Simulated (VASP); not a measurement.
# LaBi (Fm-3m) in VASP: single point with r2SCAN

Aim: the single point of LaBi with r2SCAN.

Program: VASP 6.6.1. These are calculated values, not measurements. Logs are shortened: lines on timing, memory, paths and dates and some standing lists are left out, and cuts for length are marked.

**1. The cell of the first run**

The structure is cubic, space group Fm-3m (No. 225). The conventional cell has a = 6.569 Å, b = 6.569 Å, c = 6.569 Å, α = 90.00°, β = 90.00°, γ = 90.00°. La (site symmetry m-3m) has 6 Bi at 3.28 Å within 4.3 Å. Bi (site symmetry m-3m) has 6 La at 3.28 Å within 4.3 Å.

**2. Single point, r2SCAN**

POSCAR

```
LaBi
1.0
    0.0000000000      3.2843190000      3.2843190000
    3.2843190000      0.0000000000      3.2843190000
    3.2843190000      3.2843190000      0.0000000000
La Bi
1 1
Direct
    0.0000000000      0.0000000000      0.0000000000
    0.5000000000      0.5000000000      0.5000000000
```

INCAR.step1

```
PREC = Accurate ; ENCUT = 550
ISMEAR = -1 ; SIGMA = 0.1
LREAL = F ; LASPH = T
NELM = 200 ; NBANDS = 20
GGA = PE ; ALGO = Normal
EDIFF = 1E-5 ; LWAVE = T
LCHARG = F ; GGA_COMPAT = F
LMAXMIX = 6
```

INCAR.step2

```
PREC = Accurate ; ENCUT = 550
EDIFF = 1E-6 ; ISMEAR = -1
SIGMA = 0.1 ; LREAL = F
LASPH = T ; NELM = 200
ALGO = Normal ; ISIF = 2
LWAVE = F ; LCHARG = T
METAGGA = R2SCAN ; LMIXTAU = T
LELF = T ; LVHAR = T
NBANDS = 20 ; ISTART = 1
GGA_COMPAT = F ; LMAXMIX = 6
```

KPOINTS

```
regular mesh
0
Gamma
  9 9 9
```

Potentials or basis: VASP PAW PBE potentials, release 64 (La, Bi_d).

Command:

```bash
$ cat potpaw_PBE.64/La/POTCAR potpaw_PBE.64/Bi_d/POTCAR > POTCAR
$ cp INCAR.step1 INCAR
$ mpirun -np 1 vasp_std > vasp.out
$ cp INCAR.step2 INCAR
$ mpirun -np 1 vasp_std > vasp.out
```

OUTCAR:

```text
PREC = Accurate
   ENCUT = 550
   EDIFF = 1E-6
   ISMEAR = -1
   LREAL = F
   LASPH = T
   NELM = 200
   ISIF = 2
   METAGGA = R2SCAN
   ISTART = 1

 ion  position               nearest neighbor table
   1  0.000  0.000  0.000-   2 3.28   2 3.28   2 3.28   2 3.28   2 3.28   2 3.28
   2  0.500  0.500  0.500-   1 3.28   1 3.28   1 3.28   1 3.28   1 3.28   1 3.28

  LATTYP: Found a face centered cubic cell.
 ALAT       =     6.5686380000

  Lattice vectors:

 A1 = (   0.0000000000,   3.2843190000,   3.2843190000)
 A2 = (   3.2843190000,   0.0000000000,   3.2843190000)
 A3 = (   3.2843190000,   3.2843190000,   0.0000000000)

Analysis of symmetry for initial positions (statically):
=====================================================================
 Subroutine PRICEL returns:
 Original cell was already a primitive cell.

 Routine SETGRP: Setting up the symmetry group for a
 face centered cubic supercell.

 Subroutine GETGRP returns: Found 48 space group operations
 (whereof 48 operations were pure point group operations)
 out of a pool of 48 trial point group operations.

The static configuration has the point symmetry O_h .

Analysis of symmetry for dynamics (positions and initial velocities):
=====================================================================
 Subroutine PRICEL returns:
 Original cell was already a primitive cell.

 Routine SETGRP: Setting up the symmetry group for a
 face centered cubic supercell.

 Subroutine GETGRP returns: Found 48 space group operations
 (whereof 48 operations were pure point group operations)
 out of a pool of 48 trial point group operations.

The dynamic configuration has the point symmetry O_h .

 Subroutine INISYM returns: Found 48 space group operations
 (whereof 48 operations are pure point group operations),
 and found     1 'primitive' translations

----------------------------------------------------------------------------------------

                                     Primitive cell

  volume of cell :      70.8543

  direct lattice vectors                    reciprocal lattice vectors
     0.000000000  3.284319000  3.284319000    -0.152238561  0.152238561  0.152238561
     3.284319000  0.000000000  3.284319000     0.152238561 -0.152238561  0.152238561
     3.284319000  3.284319000  0.000000000     0.152238561  0.152238561 -0.152238561

  length of vectors
     4.644728473  4.644728473  4.644728473     0.263684923  0.263684923  0.263684923

  position of ions in fractional coordinates (direct lattice)
     0.000000000  0.000000000  0.000000000
     0.500000000  0.500000000  0.500000000

  ion indices of the primitive-cell ions
   primitive index   ion index
                 1           1
                 2           2

----------------------------------------------------------------------------------------

 KPOINTS: regular mesh

Automatic generation of k-mesh.
 Grid dimensions read from file:
 generate k-points for:    9    9    9

 Generating k-lattice:

  Cartesian coordinates                     Fractional coordinates (reciprocal lattice)
    -0.016915396  0.016915396  0.016915396     0.111111111  0.000000000  0.000000000
     0.016915396 -0.016915396  0.016915396     0.000000000  0.111111111  0.000000000
     0.016915396  0.016915396 -0.016915396     0.000000000  0.000000000  0.111111111

  Length of vectors
     0.029298325  0.029298325  0.029298325

  Shift w.r.t. Gamma in fractional coordinates (k-lattice)
     0.000000000  0.000000000  0.000000000

 Subroutine IBZKPT returns following result:
 ===========================================

 Found     35 irreducible k-points:

 Following reciprocal coordinates:
            Coordinates               Weight
  0.000000  0.000000  0.000000      1.000000
  0.111111  0.000000  0.000000      8.000000
  0.222222  0.000000  0.000000      8.000000
  0.333333  0.000000  0.000000      8.000000
  0.444444  0.000000  0.000000      8.000000
  0.111111  0.111111  0.000000      6.000000
[... 16 lines left out ...]
 -0.333333  0.333333  0.000000     12.000000
  0.444444  0.444444  0.000000      6.000000
 [... further k-points ...]
   k-points           NKPTS =     35   k-points in BZ     NKDIM =     35   number of bands    NBANDS=     20
   number of dos      NEDOS =    301   number of ions     NIONS =      2
   total plane-waves  NPLWV =  46656
   dimension x,y,z NGX =    36 NGY =   36 NGZ =   36
   dimension x,y,z NGXF=    72 NGYF=   72 NGZF=   72
   ions per type =               1   1
   NGX,Y,Z   is equivalent  to a cutoff of  12.89, 12.89, 12.89 a.u.
   NGXF,Y,Z  is equivalent  to a cutoff of  25.77, 25.77, 25.77 a.u.
 SYSTEM =  unknown system
   PREC   = accura    normal or accurate (medium, high low for compatibility)
   ISTART =      1    job   : 0-new  1-cont  2-samecut
   ICHARG =      0    charge: 1-file 2-atom 10-const
   ISPIN  =      1    spin polarized calculation?
   LNONCOLLINEAR =      F non collinear calculations
   LSORBIT =      F    spin-orbit coupling
   LASPH  =      T    aspherical Exc in radial PAW
   ENCUT  =  550.0 eV  40.42 Ry    6.36 a.u.   8.88  8.88  8.88*2*pi/ulx,y,z
   NELM   =    200;   NELMIN=  2; NELMDL=  0     # of ELM steps
   EDIFF  = 0.1E-05   stopping-criterion for ELM
   LREAL  =      F    real-space projection
   EDIFFG = 0.1E-04   stopping-criterion for IOM
   NSW    =      0    number of steps for IOM
   IBRION =     -1    ionic relax: 0-MD 1-quasi-New 2-CG
   NFREE  =      0    steps in history (QN), initial steepest desc. (CG)
   ISIF   =      2    stress and relaxation
   ISYM   =      2    0-nonsym 1-usesym 2-fastsym
   POTIM  = 0.5000    time-step for ionic-motion
   TEBEG  =    0.0;   TEEND  =   0.0 temperature during run
   PSTRESS=    0.0 pullay stress
   NELECT =      26.0000    total number of electrons
   NUPDOWN=      -1.0000    fix difference up-down
   EMIN   =  10.00;   EMAX   =-10.00  energy-range for DOS
   EFERMI =   0.00;   METHOD = LEGACY
   ISMEAR =    -1;   SIGMA  =   0.10  broadening in eV -4-tet -1-fermi 0-gaus
   EFERMI_NEDOS =   21; number of points for ismear=-14 and -15
   IALGO  =     38    algorithm
   IMIX   =      4    mixing-type and parameters
     AMIX     =   0.40;   BMIX     =  1.00
     AMIX_MAG =   1.60;   BMIX_MAG =  1.00
  volume/ion in A,a.u.               =      35.43       239.07
  Fermi-wavevector in a.u.,A,eV,Ry     =   1.172044  2.214842 18.690151  1.373687
  Thomas-Fermi vector in A             =   2.308479
   LORBIT       =      0    0 simple, 1 ext, 2 COOP (PROOUT), +10 PAW based schemes
   METAGGA = R2SCAN    functional components
   LHFCALC =     F    Hartree Fock is set to
   AEXX    =    0.0000 exact exchange contribution
   IVDW    =     0    specifies the selected vdW correction
   LEPSILON=     F    determine dielectric tensor
   LRPA    =     F    only Hartree local field effects (RPA)
 non-spin polarized calculation
  energy-cutoff  :      550.00
  volume of cell :       70.85
 maximum number of plane-waves:      2091
   NGX = 17   NGY = 17   NGZ = 17

 number of electron      25.9999996 magnetization

 Free energy of the ion-electron system (eV)
  ---------------------------------------------------
  ext. energy  EPLUGINS =         0.00000000
  ---------------------------------------------------
  free energy    TOTEN  =       -90.86873877 eV

  energy without entropy =      -90.86180607  energy(sigma->0) =      -90.86527242

 E-fermi :   7.0064     XC(G=0): -10.1639

 val. band max:        6.9050450125   @ k =   0.4444   0.4444   0.0000
 cond. band min:       7.1360218411   @ k =   0.3333   0.3333   0.0000
 fundamental gap:      0.2309768287
 Fermi energy:         7.0064343058

 k-point     1 :       0.0000    0.0000    0.0000
  band No.  band energies     occupation
      1     -26.9970      2.00000
      2     -15.2902      2.00000
      3     -15.2902      2.00000
      4     -15.2324      2.00000
      5     -15.2324      2.00000
      6     -15.2324      2.00000
[... 12 lines left out ...]
     19       9.0923      0.00000
     20       9.4838      0.00000

 k-point     2 :       0.1111    0.0000    0.0000
  band No.  band energies     occupation
      1     -26.9949      2.00000
      2     -15.2929      2.00000
      3     -15.2929      2.00000
      4     -15.2324      2.00000
      5     -15.2317      2.00000
      6     -15.2317      2.00000
[... 12 lines left out ...]
     19       9.2478      0.00000
     20       9.4859      0.00000

 k-point     3 :       0.2222    0.0000    0.0000
  band No.  band energies     occupation
      1     -26.9897      2.00000
      2     -15.2999      2.00000
      3     -15.2999      2.00000
      4     -15.2324      2.00000
      5     -15.2296      2.00000
      6     -15.2296      2.00000
[... 12 lines left out ...]
     19       9.3544      0.00000
     20       9.4891      0.00000

 k-point     4 :       0.3333    0.0000    0.0000
  band No.  band energies     occupation
      1     -26.9837      2.00000
      2     -15.3081      2.00000
      3     -15.3081      2.00000
      4     -15.2325      2.00000
      5     -15.2270      2.00000
      6     -15.2270      2.00000
[... 12 lines left out ...]
     19       9.4217      0.00000
     20       9.4934      0.00000

 k-point     5 :       0.4444    0.0000    0.0000
  band No.  band energies     occupation
      1     -26.9798      2.00000
      2     -15.3135      2.00000
      3     -15.3135      2.00000
      4     -15.2325      2.00000
      5     -15.2253      2.00000
      6     -15.2253      2.00000
[... 12 lines left out ...]
     19       9.4473      0.00000
     20       9.4962      0.00000

 k-point     6 :       0.1111    0.1111    0.0000
  band No.  band energies     occupation
      1     -26.9943      2.00000
      2     -15.2970      2.00000
      3     -15.2895      2.00000
      4     -15.2329      2.00000
      5     -15.2311      2.00000
      6     -15.2311      2.00000
[... 12 lines left out ...]
     19       9.2773      0.00000
     20       9.5085      0.00000

 k-point     7 :       0.2222    0.1111    0.0000
  band No.  band energies     occupation
      1     -26.9902      2.00000
      2     -15.3029      2.00000
      3     -15.2918      2.00000
      4     -15.2331      2.00000
      5     -15.2295      2.00000
      6     -15.2292      2.00000
[... 12 lines left out ...]
     19       9.3425      0.00000
     20       9.5043      0.00000
[... 277 lines left out ...]
 k-point    20 :       0.3333    0.3333    0.0000
  band No.  band energies     occupation
      1     -26.9813      2.00000
      2     -15.2948      2.00000
      3     -15.2857      2.00000
      4     -15.2358      2.00000
      5     -15.2229      2.00000
      6     -15.2229      2.00000
[... 12 lines left out ...]
     19       9.4105      0.00000
     20       9.7109      0.00000

 k-point    21 :       0.4444    0.3333    0.0000
  band No.  band energies     occupation
      1     -26.9786      2.00000
      2     -15.2882      2.00000
      3     -15.2874      2.00000
      4     -15.2356      2.00000
      5     -15.2216      2.00000
      6     -15.2211      2.00000
[... 12 lines left out ...]
     19       9.4273      0.00000
     20       9.5831      0.00000

 k-point    22 :      -0.4444    0.3333    0.0000
  band No.  band energies     occupation
      1     -26.9768      2.00000
      2     -15.2960      2.00000
      3     -15.2843      2.00000
      4     -15.2335      2.00000
      5     -15.2226      2.00000
      6     -15.2208      2.00000
[... 12 lines left out ...]
     19       9.4353      0.00000
     20       9.5045      0.00000

 k-point    23 :      -0.3333    0.3333    0.0000
  band No.  band energies     occupation
      1     -26.9769      2.00000
      2     -15.3053      2.00000
      3     -15.2873      2.00000
      4     -15.2303      2.00000
      5     -15.2253      2.00000
      6     -15.2222      2.00000
[... 12 lines left out ...]
     19       9.4365      0.00000
     20       9.4732      0.00000

 k-point    24 :       0.4444    0.4444    0.0000
  band No.  band energies     occupation
      1     -26.9774      2.00000
      2     -15.2845      2.00000
      3     -15.2783      2.00000
      4     -15.2368      2.00000
      5     -15.2195      2.00000
      6     -15.2195      2.00000
[... 12 lines left out ...]
     19       9.4326      0.00000
     20       9.8116      0.00000

 [... further k-points ...]

------------------------ aborting loop because EDIFF is reached ----------------------------------------

  FORCE on cell =-STRESS in cart. coord.  units (eV):
  Direction    XX          YY          ZZ          XY          YZ          ZX
  --------------------------------------------------------------------------------------
  -------------------------------------------------------------------------------------
  Total        0.9764525      0.9764525      0.9764525      0.0000000      0.0000000      0.0000000
  in kB       22.0798293     22.0798293     22.0798293      0.0000000      0.0000000      0.0000000
  external PRESSURE =      22.0798293 kB  Pullay stress =       0.0000000 kB

 VOLUME and BASIS-vectors are now :
 -----------------------------------------------------------------------------
  energy-cutoff  :      550.00
  volume of cell :       70.85
      direct lattice vectors                 reciprocal lattice vectors
     0.000000000  3.284319000  3.284319000    -0.152238561  0.152238561  0.152238561
     3.284319000  0.000000000  3.284319000     0.152238561 -0.152238561  0.152238561
     3.284319000  3.284319000  0.000000000     0.152238561  0.152238561 -0.152238561

 POSITION                                       TOTAL-FORCE (eV/Angst)
 -----------------------------------------------------------------------------------
      0.00000      0.00000      0.00000         0.000000      0.000000      0.000000
      3.28432      3.28432      3.28432         0.000000     -0.000000     -0.000000
 -----------------------------------------------------------------------------------
    total drift:                                0.000000     -0.000000      0.000000

  FREE ENERGIE OF THE ION-ELECTRON SYSTEM (eV)
  ---------------------------------------------------
  free  energy   TOTEN  =       -90.8687387712 eV

  energy  without entropy=      -90.8618060734  energy(sigma->0) =      -90.86527242
```

Wall time 5.2 min (1 thread of Intel Xeon (Emerald Rapids), shared host); peak memory 0.26 GiB.

What came out:

```yaml
Free_energy: -90.8687 eV
Pressure: 2.2 GPa
Band_gap_on_the_k_mesh: zero (bands 13 and 14 overlap by 0.24 eV)
```

Levels at points of the mesh, in eV from the Fermi level:
```csv
k point,band 9,band 10,band 11,band 12,band 13,band 14,band 15,band 16,band 17,band 18
"(0.00, 0.00, 0.00)",-17.21,-10.99,0.14,0.14,0.14,1.37,1.37,1.37,2.08,2.08
```

Caveat: the PAW data sets were made with another functional, which shifts forces and pressure a little; spin-orbit coupling is left out, which moves the levels of the heavy elements.

The gap in the log of VASP goes by the Fermi energy; the results here count the filled bands.